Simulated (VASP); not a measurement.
# Settings for KLi: atomisation energy

KLi, molecule in box, 2 atoms in the cell. HSE06; PAW potentials Li_sv, K_sv (PBE set). VASP 6.6.1.

Wanted: atomisation energy within 0.03 eV.

Vacuum between images (Å): 10; Box of the free atom (Å): 12; Starting geometry: molecule relaxed first with PBE.

## Cutoff ENCUT (eV)

| Cutoff ENCUT (eV) | Atomisation energy (eV) |
|---|---|
| 400 | 0.625 |
| 500 | 0.646 |
| 575 | 0.646 |
| 650 | 0.647 |
| 750 | 0.648 |
| 900 (reference) | 0.647 |

Chosen: 500, the loosest value from which every tighter one stays within half of the tolerance.

## The input

INCAR.step1:
```
SYSTEM = KLi
ALGO = All
EDIFF = 1E-6
ENCUT = 500
GGA = PE
HFSCREEN = 0.2
ISEARCH = 1
ISMEAR = 0
ISPIN = 2
ISYM = 0
LASPH = .True.
LCHARG = .False.
LHFCALC = .True.
LMAXMIX = 4
LREAL = .False.
LWAVE = .False.
MAGMOM = 1
NBANDS = 8
NELM = 300
PREC = Accurate
PRECFOCK = Fast
SIGMA = 0.002
```

INCAR.step2, as INCAR.step1 but for:
```
- NBANDS = 8
+ NBANDS = 10
```

INCAR.step3, as INCAR.step2 but for:
```
- ISPIN = 2
- LMAXMIX = 4
- MAGMOM = 1
- NBANDS = 10
- NELM = 300
- SIGMA = 0.002
+ EDIFFG = -0.01
+ IBRION = 2
+ NELM = 120
+ NSW = 40
+ SIGMA = 0.01
```

KPOINTS:
```
Automatic mesh
0
Gamma
  1 1 1
  0 0 0
```

POSCAR.step1:
```
Li
1.0
   12.0000000000      0.0000000000      0.0000000000
    0.0000000000     12.4000000000      0.0000000000
    0.0000000000      0.0000000000     12.8000000000
Li
1
Direct
    0.5000000000      0.5000000000      0.5000000000
```

POSCAR.step2:
```
K
1.0
   12.0000000000      0.0000000000      0.0000000000
    0.0000000000     12.4000000000      0.0000000000
    0.0000000000      0.0000000000     12.8000000000
K
1
Direct
    0.5000000000      0.5000000000      0.5000000000
```

POSCAR.step3:
```
KLi
1.0
   13.4000000000      0.0000000000      0.0000000000
    0.0000000000     13.4000000000      0.0000000000
    0.0000000000      0.0000000000     13.4000000000
Li K
1 1
Direct
    0.5000000892      0.4999999860      0.3731368458
    0.4999999108      0.5000000140      0.6268631542
```

Commands (each step's output is kept before the next begins):
```
cat potpaw_PBE.64/Li_sv/POTCAR > POTCAR
cp INCAR.step1 INCAR
cp POSCAR.step1 POSCAR
mpirun -np 4 vasp_gam > vasp.out
cat potpaw_PBE.64/K_sv/POTCAR > POTCAR
rm WAVECAR CHG
cp INCAR.step2 INCAR
cp POSCAR.step2 POSCAR
mpirun -np 4 vasp_gam > vasp.out
cat potpaw_PBE.64/Li_sv/POTCAR potpaw_PBE.64/K_sv/POTCAR > POTCAR
rm WAVECAR CHG
cp INCAR.step3 INCAR
cp POSCAR.step3 POSCAR
mpirun -np 4 vasp_gam > vasp.out
```

The chosen input took VASP 6.6.1 993 s on 4 cores (Intel Xeon Platinum 8259CL @ 2.50GHz (Skylake/Cascade Lake)), a shared host.

## An input that fails: box of the atom far too small (3.5 A)

It runs to its end, but against the unchanged starting input it is off by 5.451 eV in the atomisation energy.

Box of the free atom (Å): 12 becomes 3.5.

Changes against the starting input:
```
(POSCAR.step1)
-   12.0000000000      0.0000000000      0.0000000000
-    0.0000000000     12.4000000000      0.0000000000
-    0.0000000000      0.0000000000     12.8000000000
+    3.5000000000      0.0000000000      0.0000000000
+    0.0000000000      3.9000000000      0.0000000000
+    0.0000000000      0.0000000000      4.3000000000
(POSCAR.step2)
-   12.0000000000      0.0000000000      0.0000000000
-    0.0000000000     12.4000000000      0.0000000000
-    0.0000000000      0.0000000000     12.8000000000
+    3.5000000000      0.0000000000      0.0000000000
+    0.0000000000      3.9000000000      0.0000000000
+    0.0000000000      0.0000000000      4.3000000000
```
